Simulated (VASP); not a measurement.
Data:

```
MgI2
1.0
    2.11610    -3.68260     0.00000
    2.11610     3.68260     0.00000
    0.00000     0.00000     6.76945
Mg I
1 2
Direct
  0.00000   0.00000   0.00000
  0.33333   0.66667   0.24200
  0.68242   0.34909   0.75800
```

All values below come from PBE GGA, VASP's PBE PAW potentials (set 64) (plane waves; VASP). Numerical set-up: 400 eV cut-off, 6×6×3 Γ-centred mesh, Gaussian smearing of 0.050 eV, potentials Mg I.

Question: Give the force on each atom (eV/Å).

Answer: 
```tsv
atom	Fx	Fy	Fz
Mg1	0.074	0.008	0.010
I2	0.027	-0.002	-0.010
I3	-0.101	-0.006	0.000
```

Question: Give the stress tensor in GPa (positive for a compressed cell).

Answer: 
```
-0.01  -0.01   0.26
-0.01  -0.15   0.02
 0.26   0.02   1.21
```
The pressure is its mean diagonal, 0.35 GPa.

The compound is MgI2 in the 1T layered structure. The cell was not relaxed at this level, atoms are displaced from their ideal sites.
